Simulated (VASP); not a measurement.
OSZICAR of a VASP run on SrTe (rock salt):

File OSZICAR:
```
       N       E                     dE             d eps       ncg     rms          rms(c)
DAV:   1     0.674077879191E+02    0.67408E+02   -0.69035E+03   480   0.115E+03
DAV:   2    -0.340446711359E+01   -0.70812E+02   -0.65179E+02   572   0.195E+02
DAV:   3    -0.764007374803E+01   -0.42356E+01   -0.42115E+01   684   0.442E+01
DAV:   4    -0.784684756741E+01   -0.20677E+00   -0.20646E+00   740   0.865E+00
DAV:   5    -0.785010369339E+01   -0.32561E-02   -0.32556E-02   636   0.109E+00    0.140E+01
DAV:   6    -0.776546483962E+01    0.84639E-01   -0.20223E-01   600   0.278E+00    0.839E+00
DAV:   7    -0.778552207936E+01   -0.20057E-01   -0.24443E-01   652   0.351E+00    0.103E+00
DAV:   8    -0.778765667033E+01   -0.21346E-02   -0.26142E-02   584   0.874E-01    0.306E-01
DAV:   9    -0.778806228830E+01   -0.40562E-03   -0.93293E-04   636   0.255E-01    0.105E-01
DAV:  10    -0.778852290063E+01   -0.46061E-03   -0.45667E-04   596   0.148E-01    0.293E-02
DAV:  11    -0.778856919888E+01   -0.46298E-04   -0.55687E-05   620   0.491E-02    0.254E-02
DAV:  12    -0.778857394096E+01   -0.47421E-05   -0.11334E-05   600   0.211E-02    0.273E-03
DAV:  13    -0.778857406750E+01   -0.12654E-06   -0.41361E-07   672   0.385E-03    0.179E-03
DAV:  14    -0.778857408538E+01   -0.17877E-07   -0.48098E-08   432   0.145E-03
   1 F= -.77885741E+01 E0= -.77885741E+01  d E =-.979045E-17
```

**Question.** Which electronic solver shows in the log?

**Answer.** It is blocked Davidson (ALGO = Normal, or the opening steps of other solvers). The INCAR had ALGO = Normal.

**Question.** Can the final energy be trusted as converged?

**Answer.** Self-consistency was reached. It stopped with EDIFF = 1E-7, NELM = 100 (revPBE GGA, plane waves, VASP's PBE PAW potentials (set 64)).

The compound is SrTe in the rock salt structure. This cell is one point of a volume scan, at 0.97 of the reference volume.
